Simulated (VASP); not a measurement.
A 71-atom supercell of GaN (wurtzite) holds N vacancy in charge state -1. It is computed twice, without spin polarization (0 μB) and with the total moment held at 2 μB, each time at fixed atomic positions from a PBE relaxation. Method: HSE06 screened hybrid, VASP's PBE PAW potentials (set 64) (plane waves; VASP). Settings: PREC = Normal, LREAL = Auto, ISYM = 0, NELECT = 284.0, EDIFF = 1E-5, 400 eV cut-off, 1×1×1 Γ-centred mesh, Gaussian smearing of 0.050 eV, potentials Ga N.

The cell is charged, with a uniform compensating background. The supercell is sampled at Γ alone, which is coarse: total energies, pressure and levels can be off, energies of defects by several tenths of an eV.

Q: Which spin state lies lower, and by how much?

A: The state with 0 μB lies lower, by 0.35 eV.

The cell is a supercell with a defect, built from GaN (wurtzite). The cell's shape and the atomic positions come from PBE relaxations, and HSE06 leaves forces of up to 0.5 eV/Å on the atoms.
